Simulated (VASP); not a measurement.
A convergence study with VASP on BN (zinc blende): one setting is varied, all else stays as given below, so the limit is that of these other settings. Each run relaxes cell and ions from the cell shown. The basis is that of the starting cell, so low cut-offs carry a Pulay error.

```yaml
crystal:
  lattice:
    - [0.00000, 1.80750, 1.80750]
    - [1.80750, 0.00000, 1.80750]
    - [1.80750, 1.80750, 0.00000]
  atoms:
    - { symbol: B, position: [0.00000, 0.00000, 0.00000] }
    - { symbol: N, position: [0.25000, 0.25000, 0.25000] }
```

The numbers are results of PBEsol GGA, VASP's PBE PAW potentials (set 64) (plane waves; VASP), not measurements. The tightest run used: 800 eV cut-off, 10×10×10 Γ-centred mesh, Gaussian smearing of 0.050 eV, potentials B N.

Gaps are read on the run's mesh, which can miss a band edge.

```
setting      relaxed volume (Å³/atom)  E (eV/atom)  gap on the mesh (eV)  plane waves
-----------  ------------------------  -----------  --------------------  -----------
ENCUT = 250                     5.185      -9.3909                 4.328          115
ENCUT = 300                     5.479      -9.2337                 4.256          150
ENCUT = 350                     5.656      -9.1719                 4.296          190
ENCUT = 400                     5.785      -9.1748                 4.257          228
```

Task: These are the cheaper rows. Estimate the results at ENCUT = 800, and how far the last row shown lies from them.

Result: 
```json
[
 {"quantity": "relaxed volume (Å³/atom)", "tightest run": "5.869", "last row shown is off by": "-0.084"},
 {"quantity": "E (eV/atom)", "tightest run": "-9.1784", "last row shown is off by": "0.0035"},
 {"quantity": "gap on the mesh (eV)", "tightest run": "4.282", "last row shown is off by": "-0.025"}
]
```

The compound is BN in the zinc blende structure.
